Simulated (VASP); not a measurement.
Output of a VASP run:

OSZICAR:
```
       N       E                     dE             d eps       ncg     rms          rms(c)
DAV:   1     0.518056292403E+02    0.51806E+02   -0.52478E+03   288   0.999E+02
DAV:   2    -0.944937886274E+01   -0.61255E+02   -0.56449E+02   336   0.140E+02
DAV:   3    -0.138647047025E+02   -0.44153E+01   -0.41662E+01   368   0.384E+01
DAV:   4    -0.139479893939E+02   -0.83285E-01   -0.83226E-01   352   0.585E+00
DAV:   5    -0.139492489715E+02   -0.12596E-02   -0.12594E-02   368   0.904E-01    0.443E+00
DAV:   6    -0.134656824594E+02    0.48357E+00   -0.69268E-01   340   0.383E+00    0.278E+00
DAV:   7    -0.133684537040E+02    0.97229E-01   -0.52454E-01   344   0.351E+00    0.106E+00
DAV:   8    -0.133702067420E+02   -0.17530E-02   -0.30190E-02   308   0.106E+00    0.614E-02
DAV:   9    -0.133702508260E+02   -0.44084E-04   -0.10930E-03   360   0.230E-01    0.364E-02
DAV:  10    -0.133704197837E+02   -0.16896E-03   -0.26439E-04   316   0.101E-01    0.274E-02
DAV:  11    -0.133704683358E+02   -0.48552E-04   -0.68169E-05   320   0.525E-02    0.141E-02
DAV:  12    -0.133704763456E+02   -0.80097E-05   -0.14079E-05   340   0.228E-02    0.323E-03
DAV:  13    -0.133704788935E+02   -0.25479E-05   -0.47528E-06   324   0.121E-02    0.199E-03
DAV:  14    -0.133704791555E+02   -0.26204E-06   -0.11641E-06   288   0.617E-03
   1 F= -.13370479E+02 E0= -.13370077E+02  d E =-.133705E+02
```

File OUTCAR:
```
------------------------ aborting loop because EDIFF is reached ----------------------------------------
  FORCE on cell =-STRESS in cart. coord.  units (eV):
  Direction    XX          YY          ZZ          XY          YZ          ZX
  --------------------------------------------------------------------------------------
  Total       -0.0709223     -0.0709224     -0.0367517     -0.0000000      0.0000000      0.0000000
  in kB       -0.8283987     -0.8283988     -0.4292728     -0.0000000      0.0000000      0.0000000
  external PRESSURE =      -0.6953568 kB  Pullay stress =       0.0000000 kB
  volume of cell :      137.17
      direct lattice vectors                 reciprocal lattice vectors
     2.324801455 -4.026674406  0.000000000     0.215072130 -0.124171947  0.000000000
     2.324801455  4.026674406  0.000000000     0.215072130  0.124171947  0.000000000
     0.000000000  0.000000000  7.326421224     0.000000000  0.000000000  0.136492289
 POSITION                                       TOTAL-FORCE (eV/Angst)
 -----------------------------------------------------------------------------------
      0.00000      0.00000      0.00000        -0.000000     -0.000000     -0.000000
      2.32480      1.34223      4.64324        -0.000000     -0.000000     -0.016648
      2.32480     -1.34223      2.68318        -0.000000     -0.000000      0.016648
      2.32480      1.34223      1.66278         0.000000      0.000000     -0.011397
      2.32480     -1.34223      5.66364        -0.000000     -0.000000      0.011397
 -----------------------------------------------------------------------------------
    total drift:                               -0.000000     -0.000000      0.000000
  FREE ENERGIE OF THE ION-ELECTRON SYSTEM (eV)
  ---------------------------------------------------
  free  energy   TOTEN  =       -13.3704791555 eV

  energy  without entropy=      -13.3696739838  energy(sigma->0) =      -13.37007657

 reached required accuracy - stopping structural energy minimisation
```
(Selected blocks of OUTCAR.)

File POSCAR:
```
Mg3Sb2
1
    2.3248014555    -4.0266744065     0.0000000000
    2.3248014555     4.0266744065     0.0000000000
    0.0000000000     0.0000000000     7.3264212236
Mg Sb
3 2
Direct
  0.0000000000   0.0000000000   0.0000000000
  0.3333330000   0.6666670000   0.6337663367
  0.6666670000   0.3333330000   0.3662336633
  0.3333330000   0.6666670000   0.2269570695
  0.6666670000   0.3333330000   0.7730429305
```

**Question.** Reconstruct the remaining input files.

**Answer.** Several could match; the one computed here: the input of the run itself, RPBE GGA, plane waves, VASP's PBE PAW potentials (set 64).

### INCAR
```
LWAVE  =  F
ISMEAR  =  0   ! Gaussian
NSW  =  60
EDIFFG  =  -0.02
LASPH  =  T
LREAL  =  F   ! projection in real space or not
EDIFF  =  1E-6
GGA  =  RP   ! RPBE
ENCUT  =  520   ! plane-wave cut-off (eV)
ISIF  =  3   ! ions, shape and volume
NELM  =  100
IBRION  =  2
PREC  =  Accurate
SYSTEM  =  Mg3Sb2
SIGMA  =  0.05
LMAXMIX  =  4   ! l cut-off of mixed one-centre charges
ALGO  =  Normal   ! blocked Davidson
LCHARG  =  F
```

### KPOINTS
```
Automatic mesh
0
Gamma
5 5 3
0 0 0
```

POTCAR, in this order: Mg Sb (PBE.64 set). Program: vasp_std.

The compound is Mg3Sb2 in the a-la2o3 structure. It was relaxed first, which changed the volume by +5 %. The start is the result of an earlier pass.
